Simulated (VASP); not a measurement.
# Ta4N3O (a cell with a defect) in VASP: relaxation of cell and atoms with PBE

Aim: the relaxation of cell and atoms of Ta4N3O (a cell with a defect) with PBE.

Program: VASP 6.6.1. These are calculated values, not measurements. Logs are shortened: lines on timing, memory, paths and dates and some standing lists are left out, and cuts for length are marked.

### 1 The crystal as given

The cell holds a defect, 8 atoms: a = 4.400 Å, b = 4.400 Å, c = 4.400 Å, α = 90.00°, β = 90.00°, γ = 90.00°.

The cell was built by a generator and needn't be a form met in nature.

### 2 Relaxation of cell and atoms, PBE

INCAR reads:

```
SYSTEM = Ta4N3O
PREC     = Accurate       ! precision mode
ENCUT    = 600            ! plane-wave cutoff, eV
EDIFF    = 1E-6           ! SCF threshold, eV
ISMEAR   = 1              ! smearing method
SIGMA    = 0.2            ! smearing width, eV
LREAL    = .FALSE.        ! projectors in reciprocal space
LASPH    = .TRUE.         ! aspherical terms in the spheres
NELM     = 80             ! most SCF steps
ALGO     = Fast           ! electronic algorithm
ISIF     = 3              ! what is computed and relaxed
LWAVE    = .FALSE.        ! write WAVECAR
LCHARG   = .FALSE.        ! write CHGCAR
GGA      = PE             ! functional
IBRION   = 2              ! ionic algorithm
NSW      = 40             ! ionic steps
EDIFFG   = -0.02          ! ionic threshold
KPAR     = 4
```

KPOINTS reads:

```
Automatic mesh
0
G
  10 10 10
  0 0 0
```

POSCAR reads:

```
Ta4N3O
1.0
    4.4000000000      0.0000000000      0.0000000000
    0.0000000000      4.4000000000      0.0000000000
    0.0000000000      0.0000000000      4.4000000000
Ta N O
4 3 1
Direct
    0.0000000000      0.0000000000      0.0000000000
    0.0000000000      0.5000000000      0.5000000000
    0.5000000000      0.0000000000      0.5000000000
    0.5000000000      0.5000000000      0.0000000000
    0.5000000000      0.0000000000      0.0000000000
    0.0000000000      0.5000000000      0.0000000000
    0.0000000000      0.0000000000      0.5000000000
    0.5000000000      0.5000000000      0.5000000000
```

Potentials or basis: VASP PAW PBE potentials, release 64 (Ta_pv, N, O).

The run is started by

```sh
$ cat potpaw_PBE.64/Ta_pv/POTCAR potpaw_PBE.64/N/POTCAR potpaw_PBE.64/O/POTCAR > POTCAR
$ mpirun -np 4 vasp_std > vasp.out
```

OUTCAR:

```text
SYSTEM = Ta4N3O
   PREC = Accurate
   ENCUT = 600
   EDIFF = 1E-6
   ISMEAR = 1
   LREAL = .FALSE.
   LASPH = .TRUE.
   NELM = 80
   ISIF = 3
   GGA = PE
   IBRION = 2
   NSW = 40
   EDIFFG = -0.02

 ion  position               nearest neighbor table
   1  0.000  0.000  0.000-   5 2.20   6 2.20   7 2.20   7 2.20   6 2.20   5 2.20   2 3.11   3 3.11
                             2 3.11   2 3.11   4 3.11   3 3.11   2 3.11   3 3.11   4 3.11   4 3.11
   2  0.000  0.500  0.500-   6 2.20   7 2.20   8 2.20   6 2.20   7 2.20   8 2.20   1 3.11   4 3.11
                             1 3.11   1 3.11   3 3.11   3 3.11   1 3.11   3 3.11   4 3.11   4 3.11
   3  0.500  0.000  0.500-   5 2.20   7 2.20   8 2.20   5 2.20   8 2.20   7 2.20   1 3.11   4 3.11
                             1 3.11   2 3.11   4 3.11   2 3.11   4 3.11   1 3.11   2 3.11   4 3.11
   4  0.500  0.500  0.000-   5 2.20   6 2.20   8 2.20   8 2.20   5 2.20   6 2.20   2 3.11   3 3.11
                             1 3.11   1 3.11   3 3.11   2 3.11   3 3.11   1 3.11   2 3.11   3 3.11
   5  0.500  0.000  0.000-   1 2.20   3 2.20   4 2.20   3 2.20   4 2.20   1 2.20
   6  0.000  0.500  0.000-   1 2.20   2 2.20   4 2.20   2 2.20   1 2.20   4 2.20
   7  0.000  0.000  0.500-   1 2.20   2 2.20   3 2.20   1 2.20   2 2.20   3 2.20
   8  0.500  0.500  0.500-   2 2.20   3 2.20   4 2.20   4 2.20   3 2.20   2 2.20

  LATTYP: Found a simple cubic cell.
 ALAT       =     4.4000000000

  Lattice vectors:

 A1 = (   4.4000000000,   0.0000000000,   0.0000000000)
 A2 = (   0.0000000000,   4.4000000000,   0.0000000000)
 A3 = (   0.0000000000,   0.0000000000,   4.4000000000)

Analysis of symmetry for initial positions (statically):
=====================================================================
 Subroutine PRICEL returns:
 Original cell was already a primitive cell.

 Routine SETGRP: Setting up the symmetry group for a
 simple cubic supercell.

 Subroutine GETGRP returns: Found 48 space group operations
 (whereof 48 operations were pure point group operations)
 out of a pool of 48 trial point group operations.

The static configuration has the point symmetry O_h .

Analysis of symmetry for dynamics (positions and initial velocities):
=====================================================================
 Subroutine PRICEL returns:
 Original cell was already a primitive cell.

 Routine SETGRP: Setting up the symmetry group for a
 simple cubic supercell.

 Subroutine GETGRP returns: Found 48 space group operations
 (whereof 48 operations were pure point group operations)
 out of a pool of 48 trial point group operations.

The dynamic configuration has the point symmetry O_h .

 Subroutine INISYM returns: Found 48 space group operations
 (whereof 48 operations are pure point group operations),
 and found     1 'primitive' translations

----------------------------------------------------------------------------------------

                                     Primitive cell

  volume of cell :      85.1840

  direct lattice vectors                    reciprocal lattice vectors
     4.400000000  0.000000000  0.000000000     0.227272727  0.000000000  0.000000000
     0.000000000  4.400000000  0.000000000     0.000000000  0.227272727  0.000000000
     0.000000000  0.000000000  4.400000000     0.000000000  0.000000000  0.227272727

  length of vectors
     4.400000000  4.400000000  4.400000000     0.227272727  0.227272727  0.227272727

  position of ions in fractional coordinates (direct lattice)
     0.000000000  0.000000000  0.000000000
     0.000000000  0.500000000  0.500000000
     0.500000000  0.000000000  0.500000000
     0.500000000  0.500000000  0.000000000
     0.500000000  0.000000000  0.000000000
     0.000000000  0.500000000  0.000000000
     0.000000000  0.000000000  0.500000000
     0.500000000  0.500000000  0.500000000

  ion indices of the primitive-cell ions
   primitive index   ion index
                 1           1
                 2           2
                 3           3
                 4           4
                 5           5
                 6           6
                 7           7
                 8           8

----------------------------------------------------------------------------------------

 KPOINTS: Automatic mesh

Automatic generation of k-mesh.
 Grid dimensions read from file:
 generate k-points for:   10   10   10

 Generating k-lattice:

  Cartesian coordinates                     Fractional coordinates (reciprocal lattice)
     0.022727273  0.000000000  0.000000000     0.100000000  0.000000000  0.000000000
     0.000000000  0.022727273  0.000000000     0.000000000  0.100000000  0.000000000
     0.000000000  0.000000000  0.022727273     0.000000000  0.000000000  0.100000000

  Length of vectors
     0.022727273  0.022727273  0.022727273

  Shift w.r.t. Gamma in fractional coordinates (k-lattice)
     0.000000000  0.000000000  0.000000000

 Subroutine IBZKPT returns following result:
 ===========================================

 Found     56 irreducible k-points:

 Following reciprocal coordinates:
            Coordinates               Weight
  0.000000  0.000000  0.000000      1.000000
  0.100000  0.000000  0.000000      6.000000
  0.200000  0.000000  0.000000      6.000000
  0.300000  0.000000  0.000000      6.000000
  0.400000  0.000000  0.000000      6.000000
  0.500000  0.000000  0.000000      3.000000
[... 16 lines left out ...]
  0.200000  0.100000  0.100000     24.000000
  0.300000  0.100000  0.100000     24.000000
 [... further k-points ...]
   k-points           NKPTS =     56   k-points in BZ     NKDIM =     56   number of bands    NBANDS=     39
   number of dos      NEDOS =    301   number of ions     NIONS =      8
   total plane-waves  NPLWV =  46656
   dimension x,y,z NGX =    36 NGY =   36 NGZ =   36
   dimension x,y,z NGXF=    72 NGYF=   72 NGZF=   72
   ions per type =               4   3   1
   NGX,Y,Z   is equivalent  to a cutoff of  13.60, 13.60, 13.60 a.u.
   NGXF,Y,Z  is equivalent  to a cutoff of  27.20, 27.20, 27.20 a.u.
 SYSTEM =  Ta4N3O
   PREC   = accura    normal or accurate (medium, high low for compatibility)
   ISTART =      0    job   : 0-new  1-cont  2-samecut
   ICHARG =      2    charge: 1-file 2-atom 10-const
   ISPIN  =      1    spin polarized calculation?
   LNONCOLLINEAR =      F non collinear calculations
   LSORBIT =      F    spin-orbit coupling
   LASPH  =      T    aspherical Exc in radial PAW
   ENCUT  =  600.0 eV  44.10 Ry    6.64 a.u.   8.79  8.79  8.79*2*pi/ulx,y,z
   NELM   =     80;   NELMIN=  2; NELMDL= -5     # of ELM steps
   EDIFF  = 0.1E-05   stopping-criterion for ELM
   LREAL  =      F    real-space projection
   EDIFFG = -.2E-01   stopping-criterion for IOM
   NSW    =     40    number of steps for IOM
   IBRION =      2    ionic relax: 0-MD 1-quasi-New 2-CG
   NFREE  =      1    steps in history (QN), initial steepest desc. (CG)
   ISIF   =      3    stress and relaxation
   ISYM   =      2    0-nonsym 1-usesym 2-fastsym
   POTIM  = 0.5000    time-step for ionic-motion
   TEBEG  =    0.0;   TEEND  =   0.0 temperature during run
   PSTRESS=    0.0 pullay stress
   NELECT =      65.0000    total number of electrons
   NUPDOWN=      -1.0000    fix difference up-down
   EMIN   =  10.00;   EMAX   =-10.00  energy-range for DOS
   EFERMI =   0.00;   METHOD = LEGACY
   ISMEAR =     1;   SIGMA  =   0.20  broadening in eV -4-tet -1-fermi 0-gaus
   EFERMI_NEDOS =   21; number of points for ismear=-14 and -15
   IALGO  =     68    algorithm
   IMIX   =      4    mixing-type and parameters
     AMIX     =   0.40;   BMIX     =  1.00
     AMIX_MAG =   1.60;   BMIX_MAG =  1.00
  volume/ion in A,a.u.               =      10.65        71.86
  Fermi-wavevector in a.u.,A,eV,Ry     =   1.495983  2.826998 30.449357  2.237965
  Thomas-Fermi vector in A             =   2.608058
   LORBIT       =      0    0 simple, 1 ext, 2 COOP (PROOUT), +10 PAW based schemes
   GGA     = PE    functional components
   LHFCALC =     F    Hartree Fock is set to
   AEXX    =    0.0000 exact exchange contribution
   IVDW    =     0    specifies the selected vdW correction
   LEPSILON=     F    determine dielectric tensor
   LRPA    =     F    only Hartree local field effects (RPA)
 conjugate gradient relaxation of ions
 non-spin polarized calculation
 RMM-DIIS sequential band-by-band and
 Methfessel and Paxton  Order N= 1 SIGMA  =   0.20
  energy-cutoff  :      600.00
  volume of cell :       85.18
 maximum number of plane-waves:      2897
 NGX is ok and might be reduce to    36
   NGX = 17   NGY = 17   NGZ = 17

--------------------------------------- Ionic step        1  -------------------------------------------

 number of electron      65.0000006 magnetization

 Free energy of the ion-electron system (eV)
  ---------------------------------------------------
  ext. energy  EPLUGINS =         0.00000000
  ---------------------------------------------------
  free energy    TOTEN  =       -83.83256085 eV

  energy without entropy =      -83.83197309  energy(sigma->0) =      -83.83236493

------------------------ aborting loop because EDIFF is reached ----------------------------------------

  FORCE on cell =-STRESS in cart. coord.  units (eV):
  Direction    XX          YY          ZZ          XY          YZ          ZX
  --------------------------------------------------------------------------------------
  -------------------------------------------------------------------------------------
  Total        3.8756126      3.8756126      3.8756126      0.0000000     -0.0000000      0.0000000
  in kB       72.8941894     72.8941894     72.8941894      0.0000000     -0.0000000      0.0000000
  external PRESSURE =      72.8941894 kB  Pullay stress =       0.0000000 kB
[... 69 lines left out ...]
  energy  without entropy=      -83.7071709581  energy(sigma->0) =      -83.70743324

--------------------------------------- Ionic step        3  -------------------------------------------

 number of electron      65.0000002 magnetization

 Free energy of the ion-electron system (eV)
  ---------------------------------------------------
  ext. energy  EPLUGINS =         0.00000000
  ---------------------------------------------------
  free energy    TOTEN  =       -83.87645338 eV

  energy without entropy =      -83.87616577  energy(sigma->0) =      -83.87635751

 E-fermi :   9.3998     XC(G=0): -13.2913

 val. band max:        9.3984877999   @ k =   0.2000   0.1000   0.0000
 cond. band min:       9.4002983736   @ k =   0.1000   0.0000   0.0000
 fundamental gap:      0.0018105737
 Fermi energy:         9.3997777469

 k-point     1 :       0.0000    0.0000    0.0000
  band No.  band energies     occupation
      1     -27.1959      2.00000
      2     -27.1959      2.00000
      3     -27.1959      2.00000
      4     -26.8167      2.00000
      5     -26.8167      2.00000
      6     -26.8167      2.00000
[... 997 lines left out ...]
     38      11.0721     -0.00000
     39      11.4203     -0.00000

 [... further k-points ...]
[... 5 lines left out ...]
  --------------------------------------------------------------------------------------
  -------------------------------------------------------------------------------------
  Total       -0.0530024     -0.0530024     -0.0530024      0.0000000      0.0000000     -0.0000000
  in kB       -0.9739547     -0.9739547     -0.9739547      0.0000000      0.0000000     -0.0000000
  external PRESSURE =      -0.9739547 kB  Pullay stress =       0.0000000 kB
[... 23 lines left out ...]
  FREE ENERGIE OF THE ION-ELECTRON SYSTEM (eV)
  ---------------------------------------------------
  free  energy   TOTEN  =       -83.8764533778 eV

  energy  without entropy=      -83.8761657743  energy(sigma->0) =      -83.87635751

 reached required accuracy - stopping structural energy minimisation
```

It took 3.3 min on 4 MPI ranks of Intel Xeon Platinum 8259CL at 2.50GHz (Skylake/Cascade Lake), shared host; peak memory 0.35 GiB.

What came out:

- Free energy: -83.8765 eV
- Relaxed volume: 10.90 Å³/atom
- Relaxed cell: a = 4.434 Å, b = 4.434 Å, c = 4.434 Å, α = 90.00°, β = 90.00°, γ = 90.00°
- Space group after relaxing (to 0.05 Å): Pm-3m (No. 221)
- Energy gained by relaxing: 5.5 meV/atom
- Ionic steps: 3
- Pressure after relaxing: -0.1 GPa
- Band gap on the k mesh: none (metal or under the smearing width)

Step by step:
| step | energy change (eV) | largest force (eV/Å) | pressure (GPa) | volume (Å³) |
| --- | --- | --- | --- | --- |
| 1 | 0.0000 | 0.0000 | 7.29 | 85.18 |
| 2 | 0.1250 | 0.0000 | -12.51 | 91.30 |
| 3 | -0.0439 | 0.0000 | -0.10 | 87.19 |

Final structure:
```xyz
8
Lattice="4.4343 0.0000 0.0000 0.0000 4.4343 0.0000 0.0000 0.0000 4.4343" Properties=species:S:1:pos:R:3 pbc="T T T"
Ta    0.0000    0.0000    0.0000
Ta    0.0000    2.2171    2.2171
Ta    2.2171    0.0000    2.2171
Ta    2.2171    2.2171    0.0000
N     2.2171    0.0000    0.0000
N     0.0000    2.2171    0.0000
N     0.0000    0.0000    2.2171
O     2.2171    2.2171    2.2171
```

Levels at points of the mesh, in eV from the Fermi level:
| k point | band 30 | band 31 | band 32 | band 33 | band 34 | band 35 | band 36 | band 37 |
| --- | --- | --- | --- | --- | --- | --- | --- | --- |
| (0.00, 0.00, 0.00) | -4.02 | -4.02 | -2.15 | -2.15 | -2.15 | -0.45 | -0.04 | -0.04 |
| (0.50, 0.00, 0.00) | -4.01 | -0.86 | -0.86 | -0.28 | -0.28 | 0.36 | 0.80 | 0.92 |
| (0.50, 0.50, 0.00) | 0.21 | 0.27 | 0.27 | 0.37 | 0.56 | 0.56 | 0.57 | 0.89 |
| (0.50, 0.50, 0.50) | 0.89 | 0.89 | 1.64 | 1.65 | 1.79 | 1.79 | 1.81 | 1.82 |

Caveat: an odd number of electrons without spin polarisation forces a metal; a magnetic or distorted state may lie lower. Spin-orbit coupling is left out, which matters for the levels of Ta.
